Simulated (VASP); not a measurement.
Level of theory: PBEsol GGA, VASP's PBE PAW potentials (set 64) (plane waves; VASP 6.6.1).

A VASP calculation is set up with these files.

KPOINTS:
```
k-points along high-symmetry lines
11
Line-mode
Reciprocal
  0.000000   0.000000   0.000000 ! GAMMA
  0.000000   0.000000   0.500000 ! X

  0.000000   0.000000   0.500000 ! X
 -0.500000   0.500000   0.500000 ! M

 -0.500000   0.500000   0.500000 ! M
  0.000000   0.000000   0.000000 ! GAMMA

  0.000000   0.000000   0.000000 ! GAMMA
  0.324423   0.324423  -0.324423 ! Z

 -0.324423   0.675577   0.324423 ! Z_0
 -0.500000   0.500000   0.500000 ! M

  0.000000   0.000000   0.500000 ! X
  0.250000   0.250000   0.250000 ! P

  0.250000   0.250000   0.250000 ! P
  0.000000   0.500000   0.000000 ! N

  0.000000   0.500000   0.000000 ! N
  0.000000   0.000000   0.000000 ! GAMMA
```

### POSCAR
```
Rh
1
   -2.3576921035     2.3576921035     1.3399560418
    2.3576921035    -2.3576921035     1.3399560418
    2.3576921035     2.3576921035    -1.3399560418
Rh
2
Direct
  0.7500000000   0.2500000000   0.5000000000
  0.0000000000   0.0000000000   0.0000000000
```

**INCAR**
```
ALGO = Normal
EDIFF = 1E-7
ENCUT = 400
GGA = PS
ICHARG = 11
ISMEAR = 0
LASPH = .True.
LCHARG = .False.
LMAXMIX = 4
LORBIT = 11
LREAL = .False.
LWAVE = .False.
NELM = 100
PREC = Accurate
SIGMA = 0.05
SYSTEM = Rh
```

POTCAR, in this order: Rh_pv (PBE.64 set). Program: vasp_std. Read from the step before: CHGCAR.

Output

File OSZICAR:
```
       N       E                     dE             d eps       ncg     rms          rms(c)
DAV:   1     0.282833963818E+03    0.28283E+03   -0.16821E+04  3432   0.149E+03
DAV:   2    -0.864948541684E+01   -0.29148E+03   -0.28432E+03  3550   0.468E+02
DAV:   3    -0.150729319722E+02   -0.64234E+01   -0.62490E+01  3544   0.773E+01
DAV:   4    -0.151327988174E+02   -0.59867E-01   -0.59817E-01  3630   0.761E+00
DAV:   5    -0.151339672513E+02   -0.11684E-02   -0.11684E-02  3554   0.105E+00
DAV:   6    -0.151340078271E+02   -0.40576E-04   -0.40575E-04  4237   0.174E-01
DAV:   7    -0.151340087899E+02   -0.96280E-06   -0.96196E-06  3430   0.222E-02
DAV:   8    -0.151340088310E+02   -0.41115E-07   -0.41684E-07  2719   0.389E-03
   1 F= -.15134009E+02 E0= -.15131835E+02  d E =-.434791E-02
```

### OUTCAR
```
 val. band max:       10.4071878108   @ k =   0.2920   0.2920  -0.2920

 cond. band min:      10.4204577938   @ k =   0.0000   0.0000   0.5000



 k-point     1 :       0.0000    0.0000    0.0000
  band No.  band energies     occupation
      1     -36.4477      2.00000
      2     -36.4477      2.00000
      3     -35.7223      2.00000
      4     -35.7064      2.00000
      5     -35.6565      2.00000
      6     -35.6565      2.00000
      7       3.0073      2.00000
      8       4.3337      2.00000
      9       5.2726      2.00000
     10       6.3145      2.00000
     11       6.7883      2.00000
     12       9.3377      2.00000
     13       9.3377      2.00000
     14       9.4171      2.00000
     15       9.4171      2.00000
     16      11.4508      0.00000
     17      12.4874      0.00000
     18      17.3436      0.00000
     19      17.3436      0.00000

 k-point     2 :       0.0000    0.0000    0.0500
  band No.  band energies     occupation
      1     -36.4438      2.00000
      2     -36.4435      2.00000
      3     -35.7318      2.00000
      4     -35.7057      2.00000
      5     -35.6621      2.00000
      6     -35.6519      2.00000
      7       3.0506      2.00000
      8       4.3648      2.00000
      9       5.2917      2.00000
     10       6.2973      2.00000
     11       6.7662      2.00000
     12       9.3328      2.00000
     13       9.3593      2.00000
     14       9.4355      2.00000
     15       9.4420      2.00000
     16      11.4184      0.00000
     17      12.3763      0.00000
     18      17.1494      0.00000
     19      17.5011      0.00000

 k-point     3 :       0.0000    0.0000    0.1000
  band No.  band energies     occupation
      1     -36.4322      2.00000
      2     -36.4309      2.00000
      3     -35.7555      2.00000
      4     -35.7035      2.00000
      5     -35.6787      2.00000
      6     -35.6433      2.00000
      7       3.1796      2.00000
      8       4.4567      2.00000
...
```

The density is held fixed in this step, so its total energy and stress have no physical meaning. This is a metal: the printed band maximum and minimum are only the sampled levels nearest the Fermi level on either side, not the edges of a gap.

The structure was generated: Rh was put into the beta-Sn type (I4_1/amd), which need not be its known phase. It was relaxed first. The k-path was laid out for the cell before relaxation, so the points Z and Z_0 lie slightly off their exact places.
